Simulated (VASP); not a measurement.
Write the native input for VASP 6.6.1 that does the following.

| Item | Value |
| --- | --- |
| Task | single point |
| Functional | r2SCAN |
| Potentials or basis | VASP PAW PBE potentials, release 64 (Ga_d, Te, Si) |
| Cutoff | 520 eV |
| k mesh | 4 × 3 × 3, shifted |
| Occupations | gaussian, width 0.1076 eV |
| Spin | no spin polarisation |
| Dipole correction | no |
| Further INCAR settings | ALGO = Normal; EDIFF = 1e-07; NBANDS = 39 |

Crystal: GaSiTe2.

```
CELL_PARAMETERS angstrom
-0.00703 -0.36852 7.00650
4.03276 -4.45876 3.72636
3.94807 4.36207 -3.73185
ATOMIC_POSITIONS crystal
Ga 0.75039 0.51016 0.51560
Ga 0.25484 0.47006 0.47865
Te 0.68823 0.48278 0.84855
Te 0.18806 0.14814 0.51245
Te 0.31700 0.49744 0.14570
Te 0.81717 0.83208 0.48180
Si 0.44234 0.88277 0.03402
Si 0.56288 0.09745 0.96023
```

The cell was built by a generator and needn't be a form met in nature.

One way to write it, as run:

POSCAR

```
GaSiTe2
1.0
   -0.0070311239     -0.3685217454      7.0064963574
    4.0327613863     -4.4587641455      3.7263550458
    3.9480726179      4.3620743851     -3.7318494019
Ga Te Si
2 4 2
Direct
    0.7503922372      0.5101554090      0.5156028046
    0.2548373800      0.4700647303      0.4786456695
    0.6882324979      0.4827779960      0.8485534733
    0.1880555674      0.1481422526      0.5124460307
    0.3169980332      0.4974440468      0.1456976265
    0.8171731275      0.8320785836      0.4818004638
    0.4423398999      0.8827709310      0.0340197087
    0.5628832569      1.0974520507      0.9602262229
```

INCAR.step1

```
SYSTEM = GaSiTe2
  PREC = Accurate
  ENCUT = 520
  ISMEAR = 0
  SIGMA = 0.1076
  LREAL = .FALSE.
  LASPH = .TRUE.
  NELM = 100
  NBANDS = 39
  GGA = PE
  ALGO = Normal
  EDIFF = 1E-4
  LWAVE = .TRUE.
  LCHARG = .FALSE.
```

INCAR.step2

```
SYSTEM = GaSiTe2
  PREC = Accurate
  ENCUT = 520
  EDIFF = 1E-7
  ISMEAR = 0
  SIGMA = 0.1076
  LREAL = .FALSE.
  LASPH = .TRUE.
  NELM = 100
  ALGO = Normal
  ISIF = 2
  LWAVE = .FALSE.
  LCHARG = .FALSE.
  METAGGA = R2SCAN
  LMIXTAU = .TRUE.
  NBANDS = 39
  ISTART = 1
```

KPOINTS

```
Automatic mesh
0
Gamma
  4 3 3
  0 0.5 0.5
```

Potentials or basis: VASP PAW PBE potentials, release 64 (Ga_d, Te, Si).

Run with:

```console
$ cat potpaw_PBE.64/Ga_d/POTCAR potpaw_PBE.64/Te/POTCAR potpaw_PBE.64/Si/POTCAR > POTCAR
$ cp INCAR.step1 INCAR
$ mpirun -np 1 vasp_std > vasp.out
$ cp INCAR.step2 INCAR
$ mpirun -np 1 vasp_std > vasp.out
```

Results of the run:

The pressure is 0.0 GPa and the largest force is 0.014 eV/Å. The band gap on the k mesh is none (metal or under the smearing width).

Caveat: the k mesh is coarse (spacing up to 0.37 Å⁻¹), so the values aren't converged; the PAW data sets were made with another functional, which shifts forces and pressure a little.

Wall time 8.7 min on 1 thread of Intel(R) Xeon(R) 6975P-C (Granite Rapids) (shared host), peak memory 0.5 GiB.
